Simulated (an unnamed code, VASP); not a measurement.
# BaMg2Tl2 in VASP and in the unnamed code

```
Tl Mg Ba
1.0
     2.39181    4.14272    0.00000
    -2.39181    4.14272    0.00000
     0.00000    0.00000    8.09080
Tl Mg Ba
2 2 1
Cartesian
  -0.0002 2.7620 2.1368
  0.0002 5.5235 5.9540
  -0.0002 2.7620 5.0762
  0.0002 5.5235 3.0146
  0.0000 0.0000 0.0000
```

The cell was built by a generator and needn't be a form met in nature.

Alike in both runs: task relaxation of cell and atoms; functional r2SCAN; k mesh 4 × 4 × 3; occupations fermi-dirac, width 0.0816 eV; no spin polarisation.

|  | VASP | unnamed code |
| --- | --- | --- |
| version | VASP 6.6.1 | unnamed code |
| potentials or method | VASP PAW PBE potentials, release 64 (Tl_d, Mg, Ba_sv) | PAW plane waves |
| plane-wave cutoff (eV) | 600 | 500 |
| valence electrons in the cell | 40 | 56 |

|  | VASP | unnamed code | unnamed code less VASP |
| --- | --- | --- | --- |
| gap on the k mesh at the Fermi level, each at its own relaxed structure (eV) | none | none | - |
| relaxed volume (Å³/atom) | 33.77 | 33.74 | -0.035 |
| relaxed cell length with the largest relative difference (Å) | 4.706 | 4.701 | -0.0047 |
| energy change over the relaxation (meV/atom) | -20 | -19 | +0.4 |

A gap of «none» marks a metal or a gap that the smearing closes. The two sets of potentials don't hold the same shells in valence. The unnamed code warned: «structure_snapped_to_symmetry».

Caveats: the k mesh is coarse (spacing up to 0.38 Å⁻¹), so the values aren't converged; the PAW data sets were made with another functional, which shifts forces and pressure a little (VASP). The runs have no spin-orbit coupling, so splittings on Ba, Tl are missing.

Cost of the runs:

- unnamed code: 51 s of wall time on 1 thread of an Intel Xeon Platinum 8559C (Emerald Rapids), started by `dft run input.yaml --threads 1 --pin off --max-ram 2560MiB --backend cpu --events-out ev --progress --plain --runs-dir out`.

Each run was timed once on a host shared with other jobs, which can slow it. The unnamed code's time covers its whole relaxation, of 9 steps. The unnamed code was a development build.
